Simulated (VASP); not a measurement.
# ZnIr (P-6m2) in VASP: notebook, part 2 of 3

VASP 6.6.1. The steps go on from the part before.

### Step 4. Electric field gradients, PBEsol (10.43 Å³/atom)

The input, INCAR:

```
  ALGO = Normal
  EDIFF = 1E-8
  ENCUT = 520
  GGA = PS
  ISIF = 2
  ISMEAR = -1
  LASPH = True
  LCHARG = False
  LEFG = True
  LREAL = False
  LWAVE = False
  NBANDS = 18
  NELM = 60
  PREC = Accurate
  SIGMA = 0.05
```

The input, KPOINTS:

```
k-points
0
Gamma
  15 15 9
```

The input, POSCAR:

```
ZnIr
1.0
    2.5208168525      0.0000000000      0.0000000000
   -1.2604084263      2.1830914326      0.0000000000
    0.0000000000      0.0000000000      3.7903802020
Zn Ir
1 1
Direct
    0.6666666667      0.3333333333      0.5000000000
    0.0000000000      0.0000000000      0.0000000000
```

Potentials or basis: VASP PAW PBE potentials, release 64 (Zn, Ir).

On the command line:

```sh
$ cat potpaw_PBE.64/Zn/POTCAR potpaw_PBE.64/Ir/POTCAR > POTCAR
$ mpirun -np 1 vasp_std > vasp.out
```

OUTCAR:

```text
EDIFF = 1E-8
   ENCUT = 520
   GGA = PS
   ISIF = 2
   ISMEAR = -1
   LASPH = True
   LREAL = False
   NELM = 60
   PREC = Accurate

 ion  position               nearest neighbor table
   1  0.667  0.333  0.500-   2 2.39   2 2.39   2 2.39   2 2.39   2 2.39   2 2.39
   2  0.000  0.000  0.000-   1 2.39   1 2.39   1 2.39   1 2.39   1 2.39   1 2.39

  LATTYP: Found a hexagonal cell.
 ALAT       =     2.5208168525
 C/A-ratio  =     1.5036317288

  Lattice vectors:

 A1 = (   2.5208168525,   0.0000000000,   0.0000000000)
 A2 = (  -1.2604084263,   2.1830914326,   0.0000000000)
 A3 = (   0.0000000000,   0.0000000000,   3.7903802020)

Analysis of symmetry for initial positions (statically):
=====================================================================
 Subroutine PRICEL returns:
 Original cell was already a primitive cell.

 Routine SETGRP: Setting up the symmetry group for a
[... 693 lines left out ...]
  energy-cutoff  :      520.00
  volume of cell :       20.86
      direct lattice vectors                 reciprocal lattice vectors
     2.520816852  0.000000000  0.000000000     0.396696808  0.229033009  0.000000000
    -1.260408426  2.183091433  0.000000000     0.000000000  0.458066018  0.000000000
     0.000000000  0.000000000  3.790380202     0.000000000  0.000000000  0.263825776

 POSITION                                       TOTAL-FORCE (eV/Angst)
 -----------------------------------------------------------------------------------
      1.26041      0.72770      1.89519         0.000000     -0.000000      0.000000
      0.00000      0.00000      0.00000        -0.000000      0.000000      0.000000
 -----------------------------------------------------------------------------------
    total drift:                                0.000002     -0.000001      0.000000

  FREE ENERGIE OF THE ION-ELECTRON SYSTEM (eV)
  ---------------------------------------------------
  free  energy   TOTEN  =        -9.6964730083 eV

  energy  without entropy=       -9.6867283290  energy(sigma->0) =       -9.69160067

 Electric field gradients (V/A^2)
---------------------------------------------------------------------
 ion       V_xx      V_yy      V_zz      V_xy      V_xz      V_yz
---------------------------------------------------------------------
   1      44.651    44.643   -89.294    -0.006     0.000    -0.000
   2     -92.589   -92.589   185.179    -0.000     0.000     0.000
---------------------------------------------------------------------

 Electric field gradients after diagonalization (V/A^2)
 (convention: |V_zz| > |V_xx| > |V_yy|)
----------------------------------------------------------------------
 ion       V_xx      V_yy      V_zz     asymmetry (V_yy - V_xx)/ V_zz
----------------------------------------------------------------------
   1      44.654    44.639   -89.294       0.000
   2     -92.590   -92.589   185.179       0.000
----------------------------------------------------------------------

           NMR quadrupolar parameters

 Cq : quadrupolar parameter    Cq=e*Q*V_zz/h
 eta: asymmetry parameters     (V_yy - V_xx)/ V_zz
 Q  : nuclear electric quadrupole moment in mb (millibarn)
----------------------------------------------------------------------
 ion       Cq(MHz)       eta       Q (mb)
----------------------------------------------------------------------
   1      -0.216       0.000       1.000
   2       0.448       0.000       1.000
----------------------------------------------------------------------
```

Wall time 22 s (1 thread of Intel Xeon 6975P-C (Granite Rapids), shared host); peak memory 0.18 GiB.

What came out:

| Property | Result |
| --- | --- |
| Free energy | -9.6965 eV |
| Pressure | 129.9 GPa |
| Band gap on the k mesh | zero (an odd number of electrons leaves a band half filled) |
| Largest electric field gradient by atom | Zn -89.3; Ir +185.2 V/Å² |

Levels at points of the mesh, in eV from the Fermi level:
| k point | band 6 | band 7 | band 8 | band 9 | band 10 | band 11 | band 12 | band 13 | band 14 | band 15 |
| --- | --- | --- | --- | --- | --- | --- | --- | --- | --- | --- |
| (0.00, 0.00, 0.00) | -7.84 | -6.58 | -4.05 | -4.05 | -1.47 | -0.01 | -0.01 | 7.94 | 15.15 | 20.40 |

Electric field gradients, principal values (V/Å²):
| atom | least | middle | greatest (by size) |
| --- | --- | --- | --- |
| 1 Zn | 44.639 | 44.654 | -89.294 |
| 2 Ir | -92.589 | -92.590 | 185.179 |

Caveat: the cell differs from its parent crystal (volume scaled by 0.75); without QUAD_EFG the Cq values of the log hold for a quadrupole moment of 1 mb, not for the nuclei; the PAW data sets were made with another functional, which shifts forces and pressure a little; spin-orbit coupling is left out, which moves the levels of the heavy elements.

### Step 5. Electric field gradients, PBEsol (12.52 Å³/atom)

The input, INCAR:

```
PREC = Accurate ; ENCUT = 520
EDIFF = 1E-8 ; ISMEAR = -1
SIGMA = 0.05 ; LREAL = F
LASPH = T ; NELM = 80
ALGO = Normal ; ISIF = 2
LWAVE = F ; LCHARG = F
GGA = PS ; LEFG = T
NBANDS = 18
```

The input, KPOINTS:

```
regular mesh
0
Gamma
  15 15 9
```

The input, POSCAR:

```
ZnIr
1.0
    2.6779799871      0.0000000000      0.0000000000
   -1.3389899935      2.3191986996      0.0000000000
    0.0000000000      0.0000000000      4.0302496962
Zn Ir
1 1
Direct
    0.6666666667      0.3333333333      0.5000000000
    0.0000000000      0.0000000000      0.0000000000
```

Potentials or basis: VASP PAW PBE potentials, release 64 (Zn, Ir).

On the command line:

```sh
$ cat potpaw_PBE.64/Zn/POTCAR potpaw_PBE.64/Ir/POTCAR > POTCAR
$ mpirun -np 1 vasp_std > vasp.out
```

OUTCAR:

```text
PREC = Accurate
   ENCUT = 520
   EDIFF = 1E-8
   ISMEAR = -1
   LREAL = F
   LASPH = T
   NELM = 80
   ISIF = 2
   GGA = PS

 ion  position               nearest neighbor table
   1  0.667  0.333  0.500-   2 2.54   2 2.54   2 2.54   2 2.54   2 2.54   2 2.54
   2  0.000  0.000  0.000-   1 2.54   1 2.54   1 2.54   1 2.54   1 2.54   1 2.54

  LATTYP: Found a hexagonal cell.
 ALAT       =     2.6779799871
 C/A-ratio  =     1.5049588554

  Lattice vectors:

 A1 = (   2.6779799871,   0.0000000000,   0.0000000000)
 A2 = (  -1.3389899935,   2.3191986996,   0.0000000000)
 A3 = (   0.0000000000,   0.0000000000,   4.0302496962)

Analysis of symmetry for initial positions (statically):
=====================================================================
 Subroutine PRICEL returns:
 Original cell was already a primitive cell.

 Routine SETGRP: Setting up the symmetry group for a
 hexagonal supercell.

 Subroutine GETGRP returns: Found 12 space group operations
 (whereof 12 operations were pure point group operations)
 out of a pool of 24 trial point group operations.

The static configuration has the point symmetry D_3h.

Analysis of symmetry for dynamics (positions and initial velocities):
=====================================================================
 Subroutine PRICEL returns:
 Original cell was already a primitive cell.

 Routine SETGRP: Setting up the symmetry group for a
 hexagonal supercell.

 Subroutine GETGRP returns: Found 12 space group operations
 (whereof 12 operations were pure point group operations)
 out of a pool of 24 trial point group operations.

The dynamic configuration has the point symmetry D_3h.

 Subroutine INISYM returns: Found 12 space group operations
 (whereof 12 operations are pure point group operations),
 and found     1 'primitive' translations

----------------------------------------------------------------------------------------

                                     Primitive cell

  volume of cell :      25.0309

  direct lattice vectors                    reciprocal lattice vectors
     2.677979987  0.000000000  0.000000000     0.373415785  0.215591704  0.000000000
    -1.338989994  2.319198700  0.000000000     0.000000000  0.431183408  0.000000000
     0.000000000  0.000000000  4.030249696     0.000000000  0.000000000  0.248123584

  length of vectors
     2.677979987  2.677979987  4.030249696     0.431183408  0.431183408  0.248123584

  position of ions in fractional coordinates (direct lattice)
     0.666666667  0.333333333  0.500000000
     0.000000000  0.000000000  0.000000000

  ion indices of the primitive-cell ions
   primitive index   ion index
                 1           1
                 2           2

----------------------------------------------------------------------------------------

 KPOINTS: regular mesh

Automatic generation of k-mesh.
[... 65 lines left out ...]
   NELM   =     80;   NELMIN=  2; NELMDL= -5     # of ELM steps
   EDIFF  = 0.1E-07   stopping-criterion for ELM
   LREAL  =      F    real-space projection
   EDIFFG = 0.1E-06   stopping-criterion for IOM
   NSW    =      0    number of steps for IOM
   IBRION =     -1    ionic relax: 0-MD 1-quasi-New 2-CG
   NFREE  =      0    steps in history (QN), initial steepest desc. (CG)
   ISIF   =      2    stress and relaxation
   ISYM   =      2    0-nonsym 1-usesym 2-fastsym
   POTIM  = 0.5000    time-step for ionic-motion
   TEBEG  =    0.0;   TEEND  =   0.0 temperature during run
   PSTRESS=    0.0 pullay stress
   NELECT =      21.0000    total number of electrons
   NUPDOWN=      -1.0000    fix difference up-down
   EMIN   =  10.00;   EMAX   =-10.00  energy-range for DOS
   EFERMI =   0.00;   METHOD = LEGACY
   ISMEAR =    -1;   SIGMA  =   0.05  broadening in eV -4-tet -1-fermi 0-gaus
   EFERMI_NEDOS =   21; number of points for ismear=-14 and -15
   IALGO  =     38    algorithm
   IMIX   =      4    mixing-type and parameters
     AMIX     =   0.40;   BMIX     =  1.00
     AMIX_MAG =   1.60;   BMIX_MAG =  1.00
  volume/ion in A,a.u.               =      12.52        84.46
  Fermi-wavevector in a.u.,A,eV,Ry     =   1.544029  2.917792 32.436646  2.384026
  Thomas-Fermi vector in A             =   2.649608
   LORBIT       =      0    0 simple, 1 ext, 2 COOP (PROOUT), +10 PAW based schemes
   GGA     = PS    functional components
   LHFCALC =     F    Hartree Fock is set to
   AEXX    =    0.0000 exact exchange contribution
   IVDW    =     0    specifies the selected vdW correction
   LEPSILON=     F    determine dielectric tensor
   LRPA    =     F    only Hartree local field effects (RPA)
 non-spin polarized calculation
  energy-cutoff  :      520.00
  volume of cell :       25.03
 maximum number of plane-waves:       693
 NGX is ok and might be reduce to    20
   NGX =  9   NGY =  9   NGZ = 15

 number of electron      21.0000013 magnetization

 Free energy of the ion-electron system (eV)
  ---------------------------------------------------
  ext. energy  EPLUGINS =         0.00000000
  ---------------------------------------------------
  free energy    TOTEN  =       -11.54800230 eV

  energy without entropy =      -11.53673426  energy(sigma->0) =      -11.54236828

 E-fermi :   7.6494     XC(G=0): -13.8251

 val. band max:        7.6370543432   @ k =   0.2667   0.0667   0.2222
 cond. band min:       7.6535478810   @ k =   0.1333   0.0667   0.3333
 fundamental gap:      0.0164935379
 Fermi energy:         7.6494324043

 k-point     1 :       0.0000    0.0000    0.0000
  band No.  band energies     occupation
      1      -3.9055      2.00000
      2      -0.8897      2.00000
      3       0.2168      2.00000
      4       0.2168      2.00000
      5       0.6059      2.00000
      6       0.6059      2.00000
[... 481 lines left out ...]
      5       0.4108      2.00000
      6       2.5417      2.00000
[... 10 lines left out ...]
     17      21.8463      0.00000
     18      24.0796      0.00000

 [... further k-points ...]
[... 5 lines left out ...]
  --------------------------------------------------------------------------------------
  -------------------------------------------------------------------------------------
  Total        4.3442760      4.3442760      4.3954571      0.0000000     -0.0000000      0.0000000
  in kB      278.0678329    278.0678329    281.3438230      0.0000000     -0.0000000      0.0000000
  external PRESSURE =     279.1598296 kB  Pullay stress =       0.0000000 kB

 VOLUME and BASIS-vectors are now :
 -----------------------------------------------------------------------------
  energy-cutoff  :      520.00
  volume of cell :       25.03
      direct lattice vectors                 reciprocal lattice vectors
     2.677979987  0.000000000  0.000000000     0.373415785  0.215591704  0.000000000
    -1.338989994  2.319198700  0.000000000     0.000000000  0.431183408  0.000000000
     0.000000000  0.000000000  4.030249696     0.000000000  0.000000000  0.248123584

 POSITION                                       TOTAL-FORCE (eV/Angst)
 -----------------------------------------------------------------------------------
      1.33899      0.77307      2.01512        -0.000000      0.000000      0.000000
      0.00000      0.00000      0.00000         0.000000     -0.000000      0.000000
 -----------------------------------------------------------------------------------
    total drift:                                0.000003     -0.000002      0.000000

  FREE ENERGIE OF THE ION-ELECTRON SYSTEM (eV)
  ---------------------------------------------------
  free  energy   TOTEN  =       -11.5480023031 eV

  energy  without entropy=      -11.5367342608  energy(sigma->0) =      -11.54236828

 Electric field gradients (V/A^2)
---------------------------------------------------------------------
 ion       V_xx      V_yy      V_zz      V_xy      V_xz      V_yz
---------------------------------------------------------------------
   1      35.888    35.895   -71.783     0.006     0.000     0.000
   2     -46.108   -46.108    92.215     0.000     0.000     0.000
---------------------------------------------------------------------

 Electric field gradients after diagonalization (V/A^2)
 (convention: |V_zz| > |V_xx| > |V_yy|)
----------------------------------------------------------------------
 ion       V_xx      V_yy      V_zz     asymmetry (V_yy - V_xx)/ V_zz
----------------------------------------------------------------------
   1      35.899    35.884   -71.783       0.000
   2     -46.108   -46.107    92.215       0.000
----------------------------------------------------------------------

           NMR quadrupolar parameters

 Cq : quadrupolar parameter    Cq=e*Q*V_zz/h
 eta: asymmetry parameters     (V_yy - V_xx)/ V_zz
 Q  : nuclear electric quadrupole moment in mb (millibarn)
----------------------------------------------------------------------
 ion       Cq(MHz)       eta       Q (mb)
----------------------------------------------------------------------
   1      -0.174       0.000       1.000
   2       0.223       0.000       1.000
----------------------------------------------------------------------
```

Wall time 23 s (1 thread of Intel Xeon 6975P-C (Granite Rapids), shared host); peak memory 0.18 GiB.

Results:

```yaml
Free_energy: -11.5480 eV
Pressure: 27.9 GPa
Band_gap_on_the_k_mesh: zero (an odd number of electrons leaves a band half filled)
Largest_electric_field_gradient_by_atom: Zn -71.8; Ir +92.2 V/Å²
```

Electric field gradients, principal values (V/Å²):
```csv
atom,least,middle,greatest (by size)
1 Zn,35.884,35.899,-71.783
2 Ir,-46.107,-46.108,92.215
```

Caveat: the cell differs from its parent crystal (volume scaled by 0.9); without QUAD_EFG the Cq values of the log hold for a quadrupole moment of 1 mb, not for the nuclei; the PAW data sets were made with another functional, which shifts forces and pressure a little; spin-orbit coupling is left out, which moves the levels of the heavy elements.

(Continued in part 3 of 3.)
